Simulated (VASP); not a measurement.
Level of theory: r2SCAN meta-GGA, VASP's PBE PAW potentials (set 64) (plane waves; VASP).

VASP input:

KPOINTS:
```
Automatic mesh
0
Gamma
1 1 1
0 0 0
```

**INCAR**
```
! general
SYSTEM  = Be atom
PREC    = Normal
ENCUT   = 520
LREAL   = .False.
LASPH   = .True.
ISYM    = 0

! electronic loop
EDIFF   = 1E-6
NELM    = 200
ALGO    = All
LMIXTAU = .True.

! smearing
ISMEAR  = 0
SIGMA   = 0.01

! functional
METAGGA = R2SCAN

! spin
ISPIN   = 2
MAGMOM  = 0
NUPDOWN = 0

! output
LWAVE   = .False.
LCHARG  = .False.
LORBIT  = 10
```

### POSCAR
```
Be atom
1
   12.0000000000     0.0000000000     0.0000000000
    0.0000000000    12.5000000000     0.0000000000
    0.0000000000     0.0000000000    13.0000000000
Be
1
Direct
  0.0000000000   0.0000000000   0.0000000000
```

POTCAR, in this order: Be (PBE.64 set). Program: vasp_gam. Read from the step before: WAVECAR.

The run wrote:

**OUTCAR**
```
 ion  position               nearest neighbor table
   1  0.000  0.000  0.000-
 Subroutine IBZKPT returns following result:
 Found      1 irreducible k-points:

 Following reciprocal coordinates:
            Coordinates               Weight
  0.000000  0.000000  0.000000      1.000000
   k-points           NKPTS =      1   k-points in BZ     NKDIM =      1   number of bands    NBANDS=      5
   number of dos      NEDOS =    301   number of ions     NIONS =      1
   total plane-waves  NPLWV = 392000
   dimension x,y,z NGX =    70 NGY =   70 NGZ =   80
   dimension x,y,z NGXF=   140 NGYF=  140 NGZF=  160
   ions per type =               1
   PREC   = normal    normal or accurate (medium, high low for compatibility)
   ISTART =      1    job   : 0-new  1-cont  2-samecut
   ICHARG =      0    charge: 1-file 2-atom 10-const
   ISPIN  =      2    spin polarized calculation?
   LNONCOLLINEAR =      F non collinear calculations
   LSORBIT =      F    spin-orbit coupling
   INIWAV =      1    electr: 0-lowe 1-rand  2-diag
   ENCUT  =  520.0 eV  38.22 Ry    6.18 a.u.  22.31 23.24 24.17*2*pi/ulx,y,z
   NELM   =    200;   NELMIN=  2; NELMDL=  0     # of ELM steps
   EDIFF  = 0.1E-05   stopping-criterion for ELM
   LREAL  =      F    real-space projection
   NLSPLINE    = F    spline interpolate recip. space projectors
   LMAXMIX     =    2 max onsite mixed and CHGCAR
   VOSKOWN=      0    Vosko Wilk Nusair interpolation
   EDIFFG = 0.1E-04   stopping-criterion for IOM
   NSW    =      0    number of steps for IOM
   NBLOCK =      1;   KBLOCK =      1    inner block; outer block
   IBRION =     -1    ionic relax: 0-MD 1-quasi-New 2-CG
   NFREE  =      0    steps in history (QN), initial steepest desc. (CG)
   ISIF   =      2    stress and relaxation
   ISYM   =      0    0-nonsym 1-usesym 2-fastsym
   TEIN   =    0.0    initial temperature
   TEBEG  =    0.0;   TEEND  =   0.0 temperature during run
   SMASS  =  -3.00    Nose mass-parameter (am)
   PSTRESS=    0.0 pullay stress
   NELECT =       2.0000    total number of electrons
   EFERMI =   0.00;   METHOD = LEGACY
   ISMEAR =     0;   SIGMA  =   0.01  broadening in eV -4-tet -1-fermi 0-gaus
   IALGO  =     58    algorithm
   LDIAG  =      T    sub-space diagonalisation (order eigenvalues)
   IMIX   =      4    mixing-type and parameters
     AMIX     =   0.40;   BMIX     =  1.00
     AMIX_MAG =   1.60;   BMIX_MAG =  1.00
     AMIN     =   0.10
   METAGGA = R2SCAN    functional components
   VOSKOWN =     0    Vosko Wilk Nusair interpolation
   LHFCALC =     F    Hartree Fock is set to
   LHFONE  =     F    Hartree Fock one center treatment
   AEXX    =    0.0000 exact exchange contribution
   IVDW    =     0    specifies the selected vdW correction
   LEPSILON=     F    determine dielectric tensor
   LRPA    =     F    only Hartree local field effects (RPA)
  energy-cutoff  :      520.00
  volume of cell :     1950.00
      direct lattice vectors                 reciprocal lattice vectors
    12.000000000  0.000000000  0.000000000     0.083333333  0.000000000  0.000000000
     0.000000000 12.500000000  0.000000000     0.000000000  0.080000000  0.000000000
     0.000000000  0.000000000 13.000000000     0.000000000  0.000000000  0.076923077
 k-point     1 :   0.0000 0.0000 0.0000  plane waves:   26244
 maximum number of plane-waves:     26244
```

**OSZICAR**
```
       N       E                     dE             d eps       ncg     rms           ort
SDA:   1    -0.535293250345E+00   -0.53529E+00    0.00000E+00     5   0.147E-01   0.000E+00
CGA:   2    -0.540370623784E+00   -0.50774E-02   -0.50632E-02     5   0.669E-03   0.121E-03
CGA:   3    -0.540636591988E+00   -0.26597E-03   -0.26461E-03     5   0.786E-04   0.629E-05
CGA:   4    -0.540669399296E+00   -0.32807E-04   -0.32878E-04     5   0.938E-05  -0.414E-06
CGA:   5    -0.540673559350E+00   -0.41601E-05   -0.42945E-05     5   0.192E-05  -0.573E-06
CGA:   6    -0.540674506799E+00   -0.94745E-06   -0.96080E-06     5   0.349E-06  -0.711E-07
   1 F= -.54067451E+00 E0= -.54067451E+00  d E =-.480010E-15  mag=    -0.0000
```

### OUTCAR
```
------------------------ aborting loop because EDIFF is reached ----------------------------------------
  FORCE on cell =-STRESS in cart. coord.  units (eV):
  Direction    XX          YY          ZZ          XY          YZ          ZX
  --------------------------------------------------------------------------------------
  Total       -0.0009439     -0.0000778     -0.0003822     -0.0000000     -0.0000013      0.0000013
  in kB       -0.0007755     -0.0000639     -0.0003140     -0.0000000     -0.0000010      0.0000010
  external PRESSURE =      -0.0003845 kB  Pullay stress =       0.0000000 kB
  volume of cell :     1950.00
      direct lattice vectors                 reciprocal lattice vectors
    12.000000000  0.000000000  0.000000000     0.083333333  0.000000000  0.000000000
     0.000000000 12.500000000  0.000000000     0.000000000  0.080000000  0.000000000
     0.000000000  0.000000000 13.000000000     0.000000000  0.000000000  0.076923077
 POSITION                                       TOTAL-FORCE (eV/Angst)
 -----------------------------------------------------------------------------------
      0.00000      0.00000      0.00000        -0.000000      0.000000      0.000000
 -----------------------------------------------------------------------------------
    total drift:                               -0.000000      0.000000      0.000000
  FREE ENERGIE OF THE ION-ELECTRON SYSTEM (eV)
  ---------------------------------------------------
  free  energy   TOTEN  =        -0.5406745068 eV

  energy  without entropy=       -0.5406745068  energy(sigma->0) =       -0.54067451

 total charge

# of ion       s       p       d       tot
------------------------------------------
    1        0.664   0.000   0.000   0.664

 magnetization (x)

# of ion       s       p       d       tot
------------------------------------------
    1        0.000   0.000   0.000   0.000
```
(Selected blocks of OUTCAR.)

OUTCAR:
```
 val. band max:       -5.6815133503   @ k =   0.0000   0.0000   0.0000

 cond. band min:      -1.7233154659   @ k =   0.0000   0.0000   0.0000


 Fermi energy:        -5.6273477790

 spin component 1

 k-point     1 :       0.0000    0.0000    0.0000
  band No.  band energies     occupation
      1      -5.6815      1.00000
      2      -1.7233      0.00000
      3      -1.7232      0.00000
      4      -1.7224      0.00000
      5       0.3049      0.00000

 Fermi energy:        -5.6273477790

 spin component 2

 k-point     1 :       0.0000    0.0000    0.0000
  band No.  band energies     occupation
      1      -5.6815      1.00000
      2      -1.7233      0.00000
      3      -1.7232      0.00000
      4      -1.7224      0.00000
      5       0.3049      0.00000
```

The atom is in its closed-shell 2s² singlet, beryllium's ground state.

The cell is a free atom in a box.
